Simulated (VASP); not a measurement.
Data:

```yaml
crystal:
  lattice:
    - [0.00000, 2.40822, 2.40822]
    - [2.40822, 0.00000, 2.40822]
    - [2.40822, 2.40822, 0.00000]
  atoms:
    - { symbol: B, position: [0.00000, 0.00000, 0.00000] }
    - { symbol: As, position: [0.21886, 0.28114, 0.21886] }
```

The numbers are results of PBE GGA, VASP's PBE PAW potentials (set 64) (plane waves; VASP), not measurements. Run with 600 eV cut-off, 10×10×10 Γ-centred mesh, Gaussian smearing of 0.050 eV, potentials B As.

Task: Which forces act on the atoms, in eV/Å?

Result: 
```
atom     Fx      Fy     Fz
----  -----  ------  -----
B1    0.000  -2.325  0.000
As2   0.000   2.325  0.000
```

Task: Give the stress tensor in GPa (positive for a compressed cell).

Result: 
```
1.98  0.00  5.85
0.00  0.13  0.00
5.85  0.00  1.98
```
The pressure is its mean diagonal, 1.36 GPa.

The compound is BAs in the zinc blende structure. This cell was strained or had an atom moved on purpose.
